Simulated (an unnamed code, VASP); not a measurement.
# Cross-check of MnSe (NiAs prototype) between VASP and the unnamed code, part 2 of 2

Wanted: the spread between two codes on one cell, functional and k mesh. The cell is invented: As first built, before any earlier steps moved the atoms or strained the cell (in the runner's words): NiAs prototype, lattice guessed from radii. It may not be a known or stable phase. The cell is taken from a series of runs on this material, whose earlier steps may have relaxed, scaled, displaced or heated it; both programs get it as it stands.

VASP 6.6.1 and the unnamed code.

So far: Starting point; the unnamed code: single point, r2SCAN0.

### 3. VASP: single point, r2SCAN0

Level of this step: r2SCAN0, spin-polarised from an antiferromagnetic start; plane waves and PAW (Mn_pv, Se); invented cell (VASP).

The same cell, functional, mesh and smearing now go to VASP, with its own data sets.

Lines of VASP's logs that name or quote its potential files are left out.

The run reads the wave functions of an earlier VASP run, which isn't shown here.

Contents of INCAR:

```
SYSTEM = MnSe
PREC = Accurate
ENCUT = 400
EDIFF = 1E-06
NELM = 100
ISMEAR = -1
SIGMA = 0.05
LREAL = .FALSE.
ALGO = Normal
LHFCALC = .TRUE.
AEXX = 0.25
METAGGA = R2SCAN
LASPH = .TRUE.
NBANDS = 27
ISPIN = 2
MAGMOM = 4.59 -4.59 -0 -0
LMAXMIX = 4
PRECFOCK = Fast
LORBIT = 11
LWAVE = .FALSE.
LCHARG = .FALSE.
KPAR = 8
NCORE = 2
ISIF = 2
```

Contents of POSCAR:

```
MnSe
1.0
    3.9180367520     -0.0000295660      0.0000000000
   -1.9589927710      3.3931341430      0.0000000000
    0.0000000000      0.0000000000      6.4912285610
Mn Se
2 2
Direct
    0.0000000000      0.0000000000      0.0000000000
    0.0000000000      0.0000000000      0.5000000000
    0.3333333330      0.6666666670      0.2500000000
    0.6666666670      0.3333333330      0.7500000000
```

Contents of KPOINTS:

```
Automatic mesh
0
Gamma
6 6 3
0 0 0
```

PAW data sets: Mn_pv and Se (PBE family, release 64).

Started as:

```sh
> mpirun -np 16 vasp_std
```

Numbers of over 12 decimals in the logs are rounded to 6 here.

What it wrote:

```text
[banner, memory and clock lines left out]
running   16 mpi-ranks, on    1 nodes
 distrk:  each k-point on    2 cores,    8 groups
 distr:  one band on    2 cores,    1 groups

 POSCAR found type information on POSCAR MnSe
 POSCAR found :  2 types and       4 ions
|                                                                             |
|               ----> ADVICE to this user running VASP <----                  |
|                                                                             |
|     You enforced a specific xc type in the INCAR file but a different       |
|     [... a line on the potential file left out ...]
|     I HOPE YOU KNOW WHAT YOU ARE DOING!                                     |
|                                                                             |

 LDA part: xc-table for (None), standard interpolation
 found WAVECAR, reading the header
 POSCAR, INCAR and KPOINTS ok, starting setup
 FFT: planning ... GRIDC
 FFT: planning ... GRID_SOFT
 FFT: planning ... GRID
 reading WAVECAR
 the WAVECAR file was read successfully
 initial charge from wavefunction
 entering main loop
       N       E                     dE             d eps       ncg     rms          rms(c)
DAV:   1    -0.691724006267E+02   -0.69172E+02   -0.62356E+00  1766   0.233E+01    0.596E+00
DAV:   2    -0.694591098123E+02   -0.28671E+00   -0.10923E+00  1779   0.798E+00    0.444E+00
DAV:   3    -0.694740183258E+02   -0.14909E-01   -0.14056E-01  1676   0.237E+00    0.257E+00
DAV:   4    -0.694742749139E+02   -0.25659E-03   -0.14890E-02  1755   0.827E-01    0.154E+00
DAV:   5    -0.694738960730E+02    0.37884E-03   -0.40558E-03  1602   0.487E-01    0.846E-01
DAV:   6    -0.694739181712E+02   -0.22098E-04   -0.40263E-04  1740   0.165E-01    0.492E-01
DAV:   7    -0.694737990108E+02    0.11916E-03   -0.14359E-04  1704   0.103E-01    0.278E-01
DAV:   8    -0.694737777282E+02    0.21283E-04   -0.30240E-05  1721   0.473E-02    0.159E-01
DAV:   9    -0.694737554723E+02    0.22256E-04   -0.14397E-05  1687   0.338E-02    0.907E-02
DAV:  10    -0.694737511381E+02    0.43341E-05   -0.42956E-06  1768   0.177E-02    0.524E-02
DAV:  11    -0.694737459453E+02    0.51929E-05   -0.18659E-06  1157   0.129E-02    0.304E-02
DAV:  12    -0.694737450134E+02    0.93187E-06   -0.71465E-07   900   0.789E-03
   1 F= -.69473745E+02 E0= -.69473745E+02  d E =-.267619E-11  mag=     0.0000
```

Parts of OUTCAR (step 3):

```text
ion  position               nearest neighbor table
   1  0.000  0.000  0.000-   3 2.78   4 2.78   3 2.78   4 2.78   4 2.78   3 2.78
   2  0.000  0.000  0.500-   3 2.78   4 2.78   3 2.78   4 2.78   4 2.78   3 2.78
   3  0.333  0.667  0.250-   1 2.78   2 2.78   1 2.78   2 2.78   1 2.78   2 2.78
   4  0.667  0.333  0.750-   1 2.78   2 2.78   1 2.78   2 2.78   1 2.78   2 2.78

  LATTYP: Found a hexagonal cell.
 ALAT       =     3.9180367521
 C/A-ratio  =     1.6567554037

 Subroutine GETGRP returns: Found 24 space group operations
 (whereof 12 operations were pure point group operations)

The static configuration has the point symmetry D_3d.
 The point group associated with its full space group is D_6h.

 Found     14 irreducible k-points:

   k-points           NKPTS =     14   k-points in BZ     NKDIM =    108   number of bands    NBANDS=     27

   dimension x,y,z NGX =    28 NGY =   28 NGZ =   42
   dimension x,y,z NGXF=    56 NGYF=   56 NGZF=   84

   ENCUT  =  400.0 eV  29.40 Ry    5.42 a.u.   6.39  6.39 10.59*2*pi/ulx,y,z

   NELECT =      38.0000    total number of electrons

 k-points in reciprocal lattice and weights: Automatic mesh
   0.00000000  0.00000000  0.00000000       0.009
   0.16666667 -0.00000000  0.00000000       0.056
   0.33333333 -0.00000000  0.00000000       0.056
   0.50000000  0.00000000  0.00000000       0.028
   0.16666667  0.16666667  0.00000000       0.056
   0.33333333  0.16666667  0.00000000       0.111
   0.33333333  0.33333333  0.00000000       0.019
   0.00000000  0.00000000  0.33333333       0.019
   0.16666667 -0.00000000  0.33333333       0.111
[...]
0.33333333  0.16666667  0.33333333       0.222
   0.33333333  0.33333333  0.33333333       0.037

  exchange ACFDT corr.  =         0.00000000  see jH, gK, PRB 81, 115126

 average (electrostatic) potential at core
       1 -67.0040       2 -67.0040       3 -52.1986       4 -52.1986

 E-fermi :   4.4391

 spin component 1
 k-point     1 :       0.0000    0.0000    0.0000
  band No.  band energies     occupation
    ...
     15       2.4325      1.00000
     16       2.4325      1.00000
     17       2.6290      1.00000
     18       2.6955      1.00000
     19       2.6955      1.00000
     20       7.0685      0.00000
     21       8.3033      0.00000
     22       8.3950      0.00000
     23       8.3952      0.00000
     24       8.6222      0.00000
    ...

 k-point     2 :       0.1667   -0.0000    0.0000
  band No.  band energies     occupation
    ...
     15       0.9530      1.00000
     16       1.4568      1.00000
     17       1.9726      1.00000
     18       2.7144      1.00000
     19       2.8241      1.00000
     20       7.9071      0.00000
     21       8.2725      0.00000
     22       8.6380      0.00000
     23       8.7976      0.00000
     24       9.0541      0.00000
    ...

 k-point     3 :       0.3333   -0.0000    0.0000
  band No.  band energies     occupation
    ...
     15      -0.4306      1.00000
     16       0.0059      1.00000
     17       1.3090      1.00000
     18       2.3100      1.00000
     19       2.5590      1.00000
     20       7.2617      0.00000
     21       8.6569      0.00000
     22       8.9542      0.00000
     23       9.1757      0.00000
     24       9.4994      0.00000
    ...

 k-point     4 :       0.5000    0.0000    0.0000
  band No.  band energies     occupation
    ...
     15      -0.7232      1.00000
     16      -0.1597      1.00000
     17       1.0014      1.00000
     18       1.6524      1.00000
     19       2.4713      1.00000
     20       6.9588      0.00000
     21       8.5284      0.00000
     22       9.0744      0.00000
     23       9.1725      0.00000
     24       9.2990      0.00000
    ...

 k-point     5 :       0.1667    0.1667    0.0000
  band No.  band energies     occupation
    ...
     15      -0.0227      1.00000
     16       0.1262      1.00000
     17       1.7786      1.00000
     18       1.8030      1.00000
     19       2.7363      1.00000
     20       8.0331      0.00000
     21       8.3427      0.00000
     22       8.5739      0.00000
     23       9.0731      0.00000
     24       9.4519      0.00000
    ...

 k-point     6 :       0.3333    0.1667    0.0000
  band No.  band energies     occupation
    ...
     15      -0.5195      1.00000
     16      -0.0665      1.00000
     17       0.7611      1.00000
     18       1.5655      1.00000
     19       1.9781      1.00000
     20       7.5584      0.00000
     21       8.5997      0.00000
     22       8.6204      0.00000
     23       9.1759      0.00000
     24       9.2847      0.00000
    ...

  Total       -2.2910746     -2.2910746     -2.3614670     -0.0000000      0.0000000      0.0000000
  in kB      -42.5358647    -42.5358647    -43.8427629     -0.0000000      0.0000000      0.0000000
  external PRESSURE =     -42.9714974 kB  Pullay stress =       0.0000000 kB

  energy-cutoff  :      400.00
  volume of cell :       86.30
      direct lattice vectors                 reciprocal lattice vectors
     3.918036752 -0.000029566  0.000000000     0.255230979  0.147355107  0.000000000
    -1.958992771  3.393134143  0.000000000     0.000002224  0.294714065  0.000000000
     0.000000000  0.000000000  6.491228561     0.000000000  0.000000000  0.154054042

 POSITION                                       TOTAL-FORCE (eV/Angst)
 -----------------------------------------------------------------------------------
      0.00000      0.00000      0.00000         0.000000      0.000000      0.000000
      0.00000      0.00000      3.24561         0.000000      0.000000      0.000000
      0.00002      2.26208      1.62281        -0.000000      0.000000      0.000000
      1.95903      1.13103      4.86842         0.000000     -0.000000     -0.000000
 -----------------------------------------------------------------------------------
    total drift:                                0.000000      0.000000      0.000000

  FREE ENERGIE OF THE ION-ELECTRON SYSTEM (eV)
  ---------------------------------------------------
  free  energy   TOTEN  =       -69.4737450134 eV

  energy  without entropy=      -69.4737450134  energy(sigma->0) =      -69.47374501

 total charge
# of ion       s       p       d       tot
------------------------------------------
    1        0.199   6.139   4.871  11.208
    2        0.199   6.139   4.871  11.208
    3        1.446   2.516   0.018   3.980
    4        1.446   2.516   0.018   3.980
--------------------------------------------------
tot          3.290  17.310   9.777  30.377

 magnetization (x)
# of ion       s       p       d       tot
------------------------------------------
    1        0.029   0.018   4.507   4.554
    2       -0.029  -0.018  -4.507  -4.554
    3        0.000   0.000   0.000   0.000
    4        0.000   0.000   0.000   0.000
--------------------------------------------------
tot          0.000   0.000  -0.000  -0.000

[... 1 further part left out ...]
```

The magnetic state follows from one typed start and may not be the lowest.

### 4. Differences

Known differences besides the potentials themselves: exact exchange at q = 0 is treated differently, which shows on coarse meshes; VASP keeps PBE cores, the unnamed code makes them for the functional; the data sets hold 62 valence electrons in the unnamed code (on its default PAW (the set named soft_2) files) and 38 in VASP; the cutoff is 500 eV in the unnamed code and 400 eV in VASP; VASP takes a coarser grid for exact exchange (PRECFOCK = Fast); site moments are counted in spheres of each program's own size. Total energies have different zeros and are not compared.

The two programs side by side:

```tsv
quantity	unnamed code	VASP	difference
gap on the k mesh (eV)	3.694	3.728	-0.034
moment on Mn1 (μB)	4.59	4.55	+0.03
moment on Mn2 (μB)	-4.59	-4.55	-0.03
```

A gap on the mesh is an upper bound, since the band edges may lie between its points.

### 5. Summary of results

| Item | Value |
| --- | --- |
| difference in gap on the k mesh (single point, r2SCAN0) | -0.034 eV |

The difference in gap on the k mesh is -0.034 eV (single point, r2SCAN0), within the 0.08 eV picked in this series as the mark of a large difference. The data sets hold unlike numbers of valence electrons (62 in the unnamed code and 38 in VASP), so part of the differences may come from the potentials. How closely two codes agree says nothing of how well the functional describes the real material.

[Lines on the potential files, build, host, timing and source positions are cut from VASP's logs without a mark.]

[Logs are printed without paths, hosts, clocks, repeated set-up lines and the standing remarks that a program may print on its own settings, such as how far it seeks lower states.]

[Hosts, paths, dates, database ids (printed as entryN), source tags and the programs' standing remarks are cut or masked in the printed files.]

[VASP runs that did not converge can be left out without a line of their own.]
